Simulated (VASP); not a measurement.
# In2Co3S2 in VASP: single point with PBE

Aim: the single point of In2Co3S2 with PBE.

All numbers are computed with VASP 6.6.1; they aren't measurements. Logs are shortened: lines on timing, memory, paths and dates and some standing lists are left out, and cuts for length are marked.

## (1) The crystal as given

The cell holds a amorphous, 7 atoms: a = 4.127 Å, b = 5.804 Å, c = 5.013 Å, α = 80.39°, β = 85.87°, γ = 82.97°.

The cell was built by a generator and needn't be a form met in nature.

## (2) Single point, PBE

The input, INCAR:

```
SYSTEM = In2Co3S2
PREC = Accurate
ENCUT = 520
EDIFF = 1E-7
ISMEAR = -1
SIGMA = 0.1
LREAL = .FALSE.
LASPH = .TRUE.
NELM = 100
ALGO = Fast
ISIF = 2
LWAVE = .FALSE.
LCHARG = .TRUE.
GGA = PE
LELF = .TRUE.
LVHAR = .TRUE.
NBANDS = 42
```

The input, KPOINTS:

```
Automatic mesh
0
G
  5 3 4
  0 0 0
```

The input, POSCAR:

```
In2Co3S2
1.0
    4.1088190000      0.1234190000      0.3629450000
    0.4773790000      5.7382470000      0.7250220000
   -0.0866700000      0.2205060000      5.0072940000
In Co S
2 3 2
Direct
    0.3502410000      0.0496910000      0.3489920000
    0.4845830000      0.3195790000      0.8362680000
    0.8909280000      0.7581860000      0.5235490000
    0.3901430000      0.8009230000      0.8586650000
    0.3866240000      0.5150290000      0.3157860000
    0.9353070000      0.5292610000      0.9914740000
    0.8732940000      0.9712780000      0.0550300000
```

Potentials or basis: VASP PAW PBE potentials, release 64 (In_d, Co, S).

The run is started by

```bash
> cat potpaw_PBE.64/In_d/POTCAR potpaw_PBE.64/Co/POTCAR potpaw_PBE.64/S/POTCAR > POTCAR
> mpirun -np 1 vasp_std > vasp.out
```

OUTCAR:

```text
SYSTEM = In2Co3S2
   PREC = Accurate
   ENCUT = 520
   EDIFF = 1E-7
   ISMEAR = -1
   LREAL = .FALSE.
   LASPH = .TRUE.
   NELM = 100
   ISIF = 2
   GGA = PE

 ion  position               nearest neighbor table
   1  0.350  0.050  0.349-   7 2.56   7 2.67   3 2.70   5 2.70   4 2.72   3 2.73   2 2.83   4 3.04
                             5 3.12   2 3.23   6 3.39
   2  0.485  0.320  0.836-   7 2.57   6 2.57   6 2.57   5 2.70   4 2.79   5 2.81   1 2.83   4 3.06
                             1 3.23   3 3.33   3 3.55
   3  0.891  0.758  0.524-   7 2.47   6 2.50   4 2.58   5 2.60   1 2.70   1 2.73   4 2.81   5 2.99
                             2 3.33   2 3.55
   4  0.390  0.801  0.859-   7 2.45   6 2.58   3 2.58   5 2.60   6 2.64   7 2.65   1 2.72   2 2.79
                             3 2.81   1 3.04   2 3.06
   5  0.387  0.515  0.316-   6 2.54   4 2.60   3 2.60   6 2.69   1 2.70   2 2.70   2 2.81   3 2.99
                             1 3.12
   6  0.935  0.529  0.991-   3 2.50   5 2.54   2 2.57   2 2.57   4 2.58   7 2.62   4 2.64   5 2.69
                             1 3.39
   7  0.873  0.971  0.055-   4 2.45   3 2.47   1 2.56   2 2.57   6 2.62   4 2.65   1 2.67

  LATTYP: Found a triclinic cell.
 ALAT       =     6.7182909956
 B/A-ratio  =     0.6142431010
 C/A-ratio  =     1.5946839438
 COS(alpha) =     0.0009982871
 COS(beta)  =     0.6314267900
 COS(gamma) =     0.6679319153

  Lattice vectors:

 A1 = (  -4.0221490000,  -0.3439250000,  -5.3702390000)
 A2 = (  -4.1088190000,  -0.1234190000,  -0.3629450000)
 A3 = (   0.6507190000,   5.2972350000,  -9.2895660000)

Analysis of symmetry for initial positions (statically):
=====================================================================
 Subroutine PRICEL returns:
 Original cell was already a primitive cell.

 Routine SETGRP: Setting up the symmetry group for a
 triclinic supercell.

 Subroutine GETGRP returns: Found  1 space group operations
 (whereof  1 operations were pure point group operations)
 out of a pool of  2 trial point group operations.

The static configuration has the point symmetry C_1 .

Analysis of symmetry for dynamics (positions and initial velocities):
=====================================================================
 Subroutine PRICEL returns:
 Original cell was already a primitive cell.

 Routine SETGRP: Setting up the symmetry group for a
 triclinic supercell.

 Subroutine GETGRP returns: Found  1 space group operations
 (whereof  1 operations were pure point group operations)
 out of a pool of  2 trial point group operations.

The dynamic configuration has the point symmetry C_1 .

 Subroutine INISYM returns: Found  1 space group operations
 (whereof  1 operations are pure point group operations),
 and found     1 'primitive' translations

----------------------------------------------------------------------------------------

                                     Primitive cell

  volume of cell :     117.3181

  direct lattice vectors                    reciprocal lattice vectors
     4.108819000  0.123419000  0.362945000     0.243553328 -0.020910791  0.005136451
     0.477379000  5.738247000  0.725022000    -0.004585512  0.175638013 -0.007813933
    -0.086670000  0.220506000  5.007294000    -0.016989589 -0.023915503  0.200467762

  length of vectors
     4.126663894  5.803535667  5.012896148     0.244503308  0.175871533  0.202602866

  position of ions in fractional coordinates (direct lattice)
     0.350241000  0.049691000  0.348992000
     0.484583000  0.319579000  0.836268000
     0.890928000  0.758186000  0.523549000
     0.390143000  0.800923000  0.858665000
     0.386624000  0.515029000  0.315786000
     0.935307000  0.529261000  0.991474000
     0.873294000  0.971278000  0.055030000

  ion indices of the primitive-cell ions
   primitive index   ion index
                 1           1
                 2           2
                 3           3
                 4           4
                 5           5
                 6           6
                 7           7

----------------------------------------------------------------------------------------

 KPOINTS: Automatic mesh

Automatic generation of k-mesh.
 Grid dimensions read from file:
 generate k-points for:    5    3    4

 Generating k-lattice:

  Cartesian coordinates                     Fractional coordinates (reciprocal lattice)
     0.048710666 -0.004182158  0.001027290     0.200000000 -0.000000000  0.000000000
    -0.001528504  0.058546004 -0.002604644    -0.000000000  0.333333333 -0.000000000
    -0.004247397 -0.005978876  0.050116941     0.000000000  0.000000000  0.250000000

  Length of vectors
     0.048900662  0.058623844  0.050650716

  Shift w.r.t. Gamma in fractional coordinates (k-lattice)
     0.000000000  0.000000000  0.000000000

 Subroutine IBZKPT returns following result:
 ===========================================

 Found     31 irreducible k-points:

 Following reciprocal coordinates:
            Coordinates               Weight
  0.000000  0.000000  0.000000      1.000000
  0.200000 -0.000000  0.000000      2.000000
  0.400000 -0.000000  0.000000      2.000000
  0.000000  0.333333  0.000000      2.000000
  0.200000  0.333333  0.000000      2.000000
  0.400000  0.333333 -0.000000      2.000000
[... 16 lines left out ...]
 -0.200000 -0.333333  0.250000      2.000000
  0.000000 -0.000000  0.500000      1.000000
 [... further k-points ...]
   k-points           NKPTS =     31   k-points in BZ     NKDIM =     31   number of bands    NBANDS=     42
   number of dos      NEDOS =    301   number of ions     NIONS =      7
   total plane-waves  NPLWV =  61440
   dimension x,y,z NGX =    32 NGY =   48 NGZ =   40
   dimension x,y,z NGXF=    64 NGYF=   96 NGZF=   80
   ions per type =               2   3   2
   NGX,Y,Z   is equivalent  to a cutoff of  12.89, 13.75, 13.27 a.u.
   NGXF,Y,Z  is equivalent  to a cutoff of  25.78, 27.50, 26.53 a.u.
 SYSTEM =  In2Co3S2
   PREC   = accura    normal or accurate (medium, high low for compatibility)
   ISTART =      0    job   : 0-new  1-cont  2-samecut
   ICHARG =      2    charge: 1-file 2-atom 10-const
   ISPIN  =      1    spin polarized calculation?
   LNONCOLLINEAR =      F non collinear calculations
   LSORBIT =      F    spin-orbit coupling
   LASPH  =      T    aspherical Exc in radial PAW
   ENCUT  =  520.0 eV  38.22 Ry    6.18 a.u.   7.67 10.79  9.32*2*pi/ulx,y,z
   NELM   =    100;   NELMIN=  2; NELMDL= -5     # of ELM steps
   EDIFF  = 0.1E-06   stopping-criterion for ELM
   LREAL  =      F    real-space projection
   EDIFFG = 0.1E-05   stopping-criterion for IOM
   NSW    =      0    number of steps for IOM
   IBRION =     -1    ionic relax: 0-MD 1-quasi-New 2-CG
   NFREE  =      0    steps in history (QN), initial steepest desc. (CG)
   ISIF   =      2    stress and relaxation
   ISYM   =      2    0-nonsym 1-usesym 2-fastsym
   POTIM  = 0.5000    time-step for ionic-motion
   TEBEG  =    0.0;   TEEND  =   0.0 temperature during run
   PSTRESS=    0.0 pullay stress
   NELECT =      65.0000    total number of electrons
   NUPDOWN=      -1.0000    fix difference up-down
   EMIN   =  10.00;   EMAX   =-10.00  energy-range for DOS
   EFERMI =   0.00;   METHOD = LEGACY
   ISMEAR =    -1;   SIGMA  =   0.10  broadening in eV -4-tet -1-fermi 0-gaus
   EFERMI_NEDOS =   21; number of points for ismear=-14 and -15
   IALGO  =     68    algorithm
   IMIX   =      4    mixing-type and parameters
     AMIX     =   0.40;   BMIX     =  1.00
     AMIX_MAG =   1.60;   BMIX_MAG =  1.00
  volume/ion in A,a.u.               =      16.76       113.10
  Fermi-wavevector in a.u.,A,eV,Ry     =   1.344593  2.540913 24.598394  1.807931
  Thomas-Fermi vector in A             =   2.472574
   LORBIT       =      0    0 simple, 1 ext, 2 COOP (PROOUT), +10 PAW based schemes
   GGA     = PE    functional components
   LHFCALC =     F    Hartree Fock is set to
   AEXX    =    0.0000 exact exchange contribution
   IVDW    =     0    specifies the selected vdW correction
   LEPSILON=     F    determine dielectric tensor
   LRPA    =     F    only Hartree local field effects (RPA)
 non-spin polarized calculation
 RMM-DIIS sequential band-by-band and
  energy-cutoff  :      520.00
  volume of cell :      117.32
 maximum number of plane-waves:      3178
   NGX = 15   NGY = 21   NGZ = 19

 number of electron      65.0000002 magnetization

 Free energy of the ion-electron system (eV)
  ---------------------------------------------------
  ext. energy  EPLUGINS =         0.00000000
  ---------------------------------------------------
  free energy    TOTEN  =       -31.00461637 eV

  energy without entropy =      -30.66658688  energy(sigma->0) =      -30.83560163

 E-fermi :   8.2420     XC(G=0): -11.2607

 val. band max:        8.2356568083   @ k =   0.2000   0.3333   0.2500
 cond. band min:       8.2447383354   @ k =   0.4000   0.3333  -0.0000
 fundamental gap:      0.0090815272
 Fermi energy:         8.2419526502

 k-point     1 :       0.0000    0.0000    0.0000
  band No.  band energies     occupation
      1      -7.2596      2.00000
      2      -6.7944      2.00000
      3      -6.5364      2.00000
      4      -6.5202      2.00000
      5      -6.4495      2.00000
      6      -6.3532      2.00000
[... 34 lines left out ...]
     41      12.8697      0.00000
     42      14.2108      0.00000

 k-point     2 :       0.2000   -0.0000    0.0000
  band No.  band energies     occupation
      1      -7.2377      2.00000
      2      -6.8292      2.00000
      3      -6.6131      2.00000
      4      -6.4871      2.00000
      5      -6.4427      2.00000
      6      -6.3277      2.00000
[... 979 lines left out ...]
     41      13.1719      0.00000
     42      13.9723      0.00000

 k-point    24 :       0.0000   -0.0000    0.5000
  band No.  band energies     occupation
      1      -7.1876      2.00000
      2      -6.8131      2.00000
      3      -6.5411      2.00000
      4      -6.5028      2.00000
      5      -6.4723      2.00000
      6      -6.3595      2.00000
[... 34 lines left out ...]
     41      12.8157      0.00000
     42      13.5074      0.00000

 [... further k-points ...]

------------------------ aborting loop because EDIFF is reached ----------------------------------------

  FORCE on cell =-STRESS in cart. coord.  units (eV):
  Direction    XX          YY          ZZ          XY          YZ          ZX
  --------------------------------------------------------------------------------------
  -------------------------------------------------------------------------------------
  Total       -1.8698770      3.8391152     -5.0064493     -1.6320476      1.9353140     -1.4159996
  in kB      -25.5363325     52.4296116    -68.3715322    -22.2883710     26.4299864    -19.3378698
  external PRESSURE =     -13.8260843 kB  Pullay stress =       0.0000000 kB

 VOLUME and BASIS-vectors are now :
 -----------------------------------------------------------------------------
  energy-cutoff  :      520.00
  volume of cell :      117.32
      direct lattice vectors                 reciprocal lattice vectors
     4.108819000  0.123419000  0.362945000     0.243553328 -0.020910791  0.005136451
     0.477379000  5.738247000  0.725022000    -0.004585512  0.175638013 -0.007813933
    -0.086670000  0.220506000  5.007294000    -0.016989589 -0.023915503  0.200467762

 POSITION                                       TOTAL-FORCE (eV/Angst)
 -----------------------------------------------------------------------------------
      1.43255      0.40532      1.91065        -0.660082     -0.247325      2.259906
      2.07114      2.07803      4.59502        -0.027934      0.332964     -2.346796
      3.97723      4.57606      3.49462         0.185154     -0.676566     -0.023966
      1.91095      4.83339      5.02188        -0.320086      0.187151      0.393700
      1.80706      3.07271      2.09496        -0.146297      0.478056     -0.295558
      4.00973      3.37109      5.68779        -0.004648      0.885011      0.216788
      4.04711      5.69335      1.29671         0.973893     -0.959292     -0.204074
 -----------------------------------------------------------------------------------
    total drift:                                0.000297      0.000722      0.000127

  FREE ENERGIE OF THE ION-ELECTRON SYSTEM (eV)
  ---------------------------------------------------
  free  energy   TOTEN  =       -31.0046163704 eV

  energy  without entropy=      -30.6665868838  energy(sigma->0) =      -30.83560163
```

It took 3 min on 1 thread of AMD EPYC 9R14 (Zen 4), shared host; peak memory 0.29 GiB.

Results:

```yaml
Free_energy: -31.0046 eV
Pressure: -1.4 GPa
Largest_force: 2.370 eV/Å
Band_gap_on_the_k_mesh: none (metal or under the smearing width)
```

Forces in eV/Å, atoms in the order of the input:
```
In  -0.660 -0.247  2.260
In  -0.028  0.333 -2.347
Co   0.185 -0.677 -0.024
Co  -0.320  0.187  0.394
Co  -0.146  0.478 -0.296
S   -0.005  0.885  0.217
S    0.974 -0.959 -0.204
```

Levels at points of the mesh, in eV from the Fermi level:
```tsv
k point	band 30	band 31	band 32	band 33	band 34	band 35	band 36	band 37
(0.00, 0.00, 0.00)	-0.33	-0.27	-0.11	0.11	0.23	0.28	0.77	1.63
(0.00, 0.00, 0.50)	-0.47	-0.03	0.12	0.19	0.38	0.60	0.91	1.43
```

Caveat: the k mesh is coarse (spacing up to 0.37 Å⁻¹), so the values aren't converged; the run has no spin polarisation. Spin polarisation is off, so any magnetic state and its effect on volume and gap are missing.
